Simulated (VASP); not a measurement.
## KNbO3 (space group Amm2): computed properties

Method: PBEsol GGA, VASP's PBE PAW potentials (set 64) (plane waves; VASP).

| Property | Result |
|---|---|
| space group | Amm2 (38) |
| cell | a = 3.960 Å, b = 5.683 Å, c = 5.702 Å, α = β = γ = 90.00° |
| volume per atom | 12.83 Å³/atom |
| band gap (over mesh and band path) | 1.93 eV |
| smallest direct gap (over mesh and band path) | 2.77 eV |
| band-edge character | indirect, T to Γ |
| density | 4.66 g/cm³ |

```cif
data_K2Nb2O6
_chemical_formula_sum 'K2 Nb2 O6'
_space_group_name_H-M_alt 'Amm2'
_space_group_IT_number 38
_space_group_name_Hall 'A 2 -2'
_cell_length_a 3.95971
_cell_length_b 5.68304
_cell_length_c 5.70244
_cell_angle_alpha 90.000
_cell_angle_beta 90.000
_cell_angle_gamma 90.000
loop_
_space_group_symop_operation_xyz
  'x, y, z'
  '-x, -y, z'
  '-x, y, z'
  'x, -y, z'
  'x, y+1/2, z+1/2'
  '-x, -y+1/2, z+1/2'
  '-x, y+1/2, z+1/2'
  'x, -y+1/2, z+1/2'
loop_
_atom_site_label
_atom_site_type_symbol
_atom_site_symmetry_multiplicity
_atom_site_Wyckoff_symbol
_atom_site_fract_x
_atom_site_fract_y
_atom_site_fract_z
_atom_site_occupancy
K1 K 2 b 0.50000 0.50000 0.01236 1
Nb1 Nb 2 a 0.00000 0.00000 0.00041 1
O1 O 4 d 0.00000 0.25202 0.28075 1
O2 O 2 b 0.50000 0.50000 0.53375 1
```
(The calculation used a cell of 5 atoms; values per cell refer to that cell.)

The structure comes from a computed database's KNbO3 entry (Amm2); how it stands against other phases isn't given here. It was relaxed first. Symmetry was kept, so distortions that lower it aren't found.
